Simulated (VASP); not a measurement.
A periodic (110) film of GaN (zinc blende) under biaxial in-plane strain, normal axis and ions relaxed with PBEsol. Gaps from mBJ in VASP (PAW), over mesh and path in the film cell's folded zone.

```
strain (%)  gap (eV)
----------  --------
-1             2.955
+0             2.909
+1             2.758
```

Question: Take the slope on the side of tension and predict the gap at +2 %.

Answer: The slope is -0.151 eV per cent, which gives 2.909 + (-0.151)(+2) = 2.61 eV. The run gave 2.60 eV, -0.01 eV from the line.

The compound is GaN in the zinc blende structure, a metastable form; wurtzite is the usual one.
